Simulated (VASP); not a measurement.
Computed with PBE GGA, VASP's PBE PAW potentials (set 64) (plane waves; VASP).

The input files of a VASP run:

### INCAR
```
SYSTEM=Ge63
PREC=Normal; ENCUT=400; LREAL=Auto
LASPH=.True.; ISYM=0; NELECT=254.0
EDIFF=1E-5; NELM=100; NELMIN=4
ALGO=Fast; LMAXMIX=4
ISMEAR=0; SIGMA=0.05
GGA=PE
ISPIN=2; MAGMOM=63*0.0317; NUPDOWN=2
IBRION=2; NSW=60; ISIF=2
EDIFFG=-0.03
LWAVE=.False.; LCHARG=.False.; LORBIT=10
```

**POSCAR**
```
Ge63
1.0
 11.5673955220   0.0000000000   0.0000000000
  0.0000000000  11.5673955220   0.0000000000
  0.0000000000   0.0000000000  11.5673955220
Ge
63
direct
  0.5000000000   0.0000000000   0.0000000000
  0.6250000000   0.1250000000   0.1250000000
  0.7500000000   0.2500000000   0.0000000000
  0.8750000000   0.3750000000   0.1250000000
  0.7500000000   0.0000000000   0.2500000000
  0.8750000000   0.1250000000   0.3750000000
  0.0000000000   0.0000000000   0.0000000000
  0.1250000000   0.1250000000   0.1250000000
  0.2500000000   0.2500000000   0.0000000000
  0.3750000000   0.3750000000   0.1250000000
  0.5000000000   0.5000000000   0.0000000000
  0.6250000000   0.6250000000   0.1250000000
  0.7500000000   0.7500000000   0.0000000000
  0.8750000000   0.8750000000   0.1250000000
  0.2500000000   0.0000000000   0.2500000000
  0.3750000000   0.1250000000   0.3750000000
  0.5000000000   0.2500000000   0.2500000000
  0.6254120000   0.3791300000   0.3785110000
  0.7500000000   0.5000000000   0.2500000000
  0.8750000000   0.6250000000   0.3750000000
  0.5000000000   0.0000000000   0.5000000000
  0.6250000000   0.1250000000   0.6250000000
  0.7500000000   0.2500000000   0.5000000000
  0.8750000000   0.3750000000   0.6250000000
  0.7500000000   0.0000000000   0.7500000000
  0.8750000000   0.1250000000   0.8750000000
  0.0000000000   0.5000000000   0.0000000000
  0.1250000000   0.6250000000   0.1250000000
  0.2500000000   0.7500000000   0.0000000000
  0.3750000000   0.8750000000   0.1250000000
  0.0000000000   0.2500000000   0.2500000000
  0.1250000000   0.3750000000   0.3750000000
  0.2500000000   0.5000000000   0.2500000000
  0.3759350000   0.6266870000   0.3753570000
  0.5000000000   0.7500000000   0.2500000000
  0.6250000000   0.8750000000   0.3750000000
  0.0000000000   0.0000000000   0.5000000000
  0.1250000000   0.1250000000   0.6250000000
  0.2500000000   0.2500000000   0.5000000000
  0.3760730000   0.3791390000   0.6264630000
  0.6245300000   0.6225650000   0.6284080000
  0.7500000000   0.7500000000   0.5000000000
  0.8750000000   0.8750000000   0.6250000000
  0.2500000000   0.0000000000   0.7500000000
  0.3750000000   0.1250000000   0.8750000000
  0.5000000000   0.2500000000   0.7500000000
  0.6250000000   0.3750000000   0.8750000000
  0.7500000000   0.5000000000   0.7500000000
  0.8750000000   0.6250000000   0.8750000000
  0.0000000000   0.7500000000   0.2500000000
  0.1250000000   0.8750000000   0.3750000000
  0.0000000000   0.5000000000   0.5000000000
  0.1250000000   0.6250000000   0.6250000000
  0.2500000000   0.7500000000   0.5000000000
  0.3750000000   0.8750000000   0.6250000000
  0.0000000000   0.2500000000   0.7500000000
  0.1250000000   0.3750000000   0.8750000000
  0.2500000000   0.5000000000   0.7500000000
  0.3750000000   0.6250000000   0.8750000000
  0.5000000000   0.7500000000   0.7500000000
  0.6250000000   0.8750000000   0.8750000000
  0.0000000000   0.7500000000   0.7500000000
  0.1250000000   0.8750000000   0.8750000000
```

### KPOINTS
```
Regular mesh
0
G
 1 1 1
```

POTCAR, in this order: Ge (PBE.64 set). Program: vasp_gam.

The cell is charged, with a uniform compensating background. NUPDOWN=2 holds it in a triplet, which need not be the ground state. The supercell is sampled at Γ alone, which is coarse: total energies, pressure and levels can be off, energies of defects by several tenths of an eV.

Task: Estimate the energy per atom (σ→0).

Result: 
- energy per atom (σ→0) = -4.250 eV/atom

File OSZICAR:
```
...
RMM:   4    -0.267785213249E+03   -0.65133E-06   -0.28245E-06   219   0.284E-03
  15 F= -.26778521E+03 E0= -.26776593E+03  d E =-.242635E-02  mag=     2.0000
       N       E                     dE             d eps       ncg     rms          rms(c)
DAV:   1    -0.267785622843E+03   -0.41025E-03   -0.20365E-02   672   0.254E-01    0.440E-02
RMM:   2    -0.267785752441E+03   -0.12960E-03   -0.14610E-03   640   0.657E-02    0.149E-02
RMM:   3    -0.267785774541E+03   -0.22101E-04   -0.21875E-04   644   0.256E-02    0.876E-03
RMM:   4    -0.267785774657E+03   -0.11531E-06   -0.29414E-05   434   0.945E-03
  16 F= -.26778577E+03 E0= -.26776649E+03  d E =-.561408E-03  mag=     2.0000
```

The cell is a supercell with a defect, built from Ge (diamond): vac_Ge, charge -2.
